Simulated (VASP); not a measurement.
# MgHSCl: constrained RPA: how the levels kept from screening move one pair's Coulomb integrals

MgHSCl, molecule in box, 4 atoms in the cell. PBE, constrained RPA for the effective Coulomb interaction; PAW potentials S_GW, Mg_GW, Cl_GW, H_GW (PBE set).

Room added around the molecule (Å): 8; Target states: HOMO and LUMO; Empty bands asked for: 307; Cutoff of the response function (eV): 80.

## Input

INCAR.step1:
```
SYSTEM = MgHSCl
ENCUT = 420
PREC = Accurate
ISMEAR = -1
SIGMA = 0.02
LASPH = .TRUE.
EDIFF = 1E-7
GGA = PE
ALGO = Normal
NELM = 150
LWAVE = .TRUE.
LCHARG = .FALSE.
```

INCAR.step2, as INCAR.step1 but for:
```
- NELM = 150
+ NELM = 40
+ NELMIN = 12
+ NBANDS = 315
+ LOPTICS = .TRUE.
```

INCAR.step3:
```
SYSTEM = MgHSCl
ENCUT = 420
PREC = Accurate
ISMEAR = -1
SIGMA = 0.02
LASPH = .TRUE.
GGA = PE
ALGO = CRPA
NBANDS = 316
ENCUTGW = 80
PRECFOCK = Fast
LOCALIZED_BASIS = BLOCH
LWAVE = .FALSE.
LCHARG = .FALSE.
NTARGET_STATES = 8 9
```

INCAR.step4, as INCAR.step3 but for:
```
+ NCRPA_BANDS = 8 9
```

INCAR.step5 to INCAR.step6 change the same tag again: NCRPA_BANDS = 7 8 9 10, 5 6 7 8 9 10 11.

KPOINTS:
```
k-points
0
Gamma
  1 1 1
```

POSCAR:
```
MgHSCl
1.0
    9.1300000000      0.0000000000      0.0000000000
    0.0000000000     12.6100000000      0.0000000000
    0.0000000000      0.0000000000      8.8800000000
S Mg Cl H
1 1 1 1
Direct
    0.4383296800      0.6634020600      0.4502927900
    0.4469167700      0.4866772400      0.5019707200
    0.4526122700      0.3173671700      0.5497072100
    0.5616703200      0.6826328300      0.5285585600
```

Commands (each step's output is kept before the next begins):
```
cat potpaw_PBE.64/S_GW/POTCAR potpaw_PBE.64/Mg_GW/POTCAR potpaw_PBE.64/Cl_GW/POTCAR potpaw_PBE.64/H_GW/POTCAR > POTCAR
cp INCAR.step1 INCAR
mpirun -np 4 vasp_std > vasp.out
cp INCAR.step2 INCAR
mpirun -np 4 vasp_std > vasp.out
cp INCAR.step3 INCAR
mpirun -np 4 vasp_std > vasp.out
rm WFULL*.tmp
cp INCAR.step4 INCAR
mpirun -np 4 vasp_std > vasp.out
rm WFULL*.tmp
cp INCAR.step5 INCAR
mpirun -np 4 vasp_std > vasp.out
rm WFULL*.tmp
cp INCAR.step6 INCAR
mpirun -np 4 vasp_std > vasp.out
```

## Result

- Smallest screened Coulomb mean in the table (eV): 5.90
- Largest (eV): 6.11

The same integrals with different levels kept from screening:

| Transitions left out of the screening | Number of target states | Screened Coulomb mean (eV) | Screened exchange between states (eV) | Bare exchange between states (eV) |
|---|---|---|---|---|
| nothing | 2 | 5.90 | 0.11 | 0.15 |
| HOMO and LUMO (bands 8 to 9) | 2 | 5.91 | 0.12 | 0.15 |
| HOMO-1 to LUMO+1 (bands 7 to 10) | 2 | 5.99 | 0.12 | 0.15 |
| HOMO-3 to LUMO+2 (bands 5 to 11) | 2 | 6.11 | 0.12 | 0.15 |

Target levels:

| Band | Energy (eV) | Occupation |
|---|---|---|
| 8 | -5.76 | 1.00 |
| 9 | -1.91 | 0.00 |

VASP 6.6.1 took 109 s on 4 cores (Intel Xeon Platinum 8559C (Emerald Rapids)), a shared host.
